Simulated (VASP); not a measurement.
VASP runs on PtF2 (a trial cell in the fluorite structure, space group Fm-3m) share one base input (PBE GGA, plane waves, VASP's PBE PAW potentials (set 64)) and change the settings named in each case.

**KPOINTS**
```
Automatic mesh
0
Gamma
8 8 8
0 0 0
```

POSCAR:
```
PtF2
3.199730
  0.0000000000   0.7071068496   0.7071068496
  0.7071068496   0.0000000000   0.7071068496
  0.7071068496   0.7071068496   0.0000000000
Pt F
1 2
Direct
  0.0000000000   0.0000000000   0.0000000000
  0.2500000000   0.2500000000   0.2500000000
  0.7500000000   0.7500000000   0.7500000000
```

### INCAR
```
! general
SYSTEM  = PtF2
PREC    = Accurate
ENCUT   = 520
LREAL   = .FALSE.
LASPH   = .TRUE.

! electronic loop
EDIFF   = 1E-6
NELM    = 100
ALGO    = Normal
LMAXMIX = 6

! smearing
ISMEAR  = 0
SIGMA   = 0.05

! functional
GGA     = PE

! ions
ISIF    = 2

! output
LWAVE   = .FALSE.
LCHARG  = .FALSE.
```

POTCAR, in this order: Pt F (PBE.64 set). Program: vasp_std.

| change | pressure (GPa) | electronic steps |
|---|---|---|
| base run | 247.52 | 12 |
| EDIFF = 1E-2 | 239.97 | 8 |
| EDIFF = 1E-3 | 247.27 | 10 |
| EDIFF = 1E-4 | 247.31 | 10 |
| EDIFF = 1E-5 | 247.35 | 10 |
| EDIFF = 1E-8 | 247.47 | 15 |
 Unless said otherwise, spin-orbit coupling is left out, though it shifts the bands of the heavy elements here.

Left out are runs that ran out of time, are held back, or changed the cell or the kind of run, fixed moments of cells without a moment, rows past the twelfth, gaps on odd meshes, pressures of charged cells and columns that move by less than the noise.

The structure was generated: PtF2 was put into the fluorite type (Fm-3m), which need not be its known phase. The cell was not relaxed and is far smaller than its equilibrium size, hence the very large pressure. All runs are without spin polarisation.
